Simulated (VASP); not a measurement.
WSeS, 3 atoms in the cell. The cell holds a slab with vacuum, 3 atoms: a = 3.189 Å, b = 3.189 Å, c = 21.321 Å, α = 90.00°, β = 90.00°, γ = 120.00°. The cell was built by a generator and needn't be a form met in nature.

* Program: VASP 6.6.1
* Task: relaxation of cell and atoms
* Functional: LDA
* Potentials or basis: VASP PAW LDA potentials, release 64 (W_sv, S, Se)
* Cutoff: 600 eV
* k mesh: 12 × 12 × 1
* Occupations: gaussian, width 0.03 eV
* Spin: no spin polarisation
* Further INCAR settings: ALGO = Normal; EDIFF = 1e-07; IBRION = 2; EDIFFG = -0.005; NSW = 90; ISIF = 3

Potentials or basis: VASP PAW LDA potentials, release 64 (W_sv, S, Se).

Command:

```bash
$ cat potpaw_LDA.64/W_sv/POTCAR potpaw_LDA.64/S/POTCAR potpaw_LDA.64/Se/POTCAR > POTCAR
$ mpirun -np 1 vasp_std > vasp.out
```

Hardware: 1 thread of Intel(R) Xeon(R) 6975P-C (Granite Rapids), on a shared host.

Q: Estimate the wall time of this run.

A: Run time: 110 s on 1 thread of Intel(R) Xeon(R) 6975P-C (Granite Rapids), on a shared host, peak memory 0.35 GiB. Counts: scf iterations 36, k points 19, ion steps 3.
